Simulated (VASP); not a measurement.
Given:

```
CELL_PARAMETERS angstrom
      2.69509     0.00000     0.00000
      0.00000     2.69509     0.00000
      0.00000     0.00000     3.60183
ATOMIC_POSITIONS crystal
  Mn 0.50000 0.50000 0.50000
  Ir 0.00000 0.00000 0.00000
```
Starting moments (μB, in the order of the record's atoms Mn Ir): 4.0 0.0.

These are LDA (Ceperley-Alder, Perdew-Zunger), VASP's LDA PAW potentials (set 64) (plane waves; VASP) values and carry that method's errors. Numerical set-up: 300 eV cut-off, 8×8×6 Γ-centred mesh, Fermi-Dirac smearing of 0.14 eV, potentials Mn_pv Ir.

At this cut-off the stress carries a Pulay error, which pulls relaxed volumes low. Energy and stress use the plane-wave basis of the starting cell. With one Mn per cell, the antiferromagnetic order of real MnIr can't form in this run.

The ions, cell shape and volume are relaxed. Predict the relaxed structure.

```
CELL_PARAMETERS angstrom
      2.60236     0.00000     0.00000
      0.00000     2.60236     0.00000
      0.00000     0.00000     3.57602
ATOMIC_POSITIONS crystal
  Mn 0.50000 0.50000 0.50000
  Ir 0.00000 0.00000 0.00000
```
Space group P4/mmm (123), at a tolerance of 0.03 Å. The cell ends with 0.00 μB, on the sites 0.00 0.00 μB. This is a non-magnetic state, not the antiferromagnetic one of real MnIr, and the lost Mn moment makes the cell too small.

How do energy and volume change from the first to the last step?

The energy (σ→0) changes by -83.8 meV/atom and the volume by -7.4 %, in 10 ionic steps.

The structure comes from a measured MnIr entry (P4/mmm) of the Crystallography Open Database, whose conditions weren't checked. Its cell was scaled before the run, so the changes above aren't counted from the measured cell. This run relaxes it. Symmetry was kept, so distortions that lower it aren't found. The k-mesh is coarse (spacing up to 0.30 per Å, 2π included), so the numbers may not be converged in it. The run is one of a series of settings (EDIFFG = -0.01, IBRION = 2, ISIF = 3, NSW = 50 against the base run), some of them coarse on purpose.
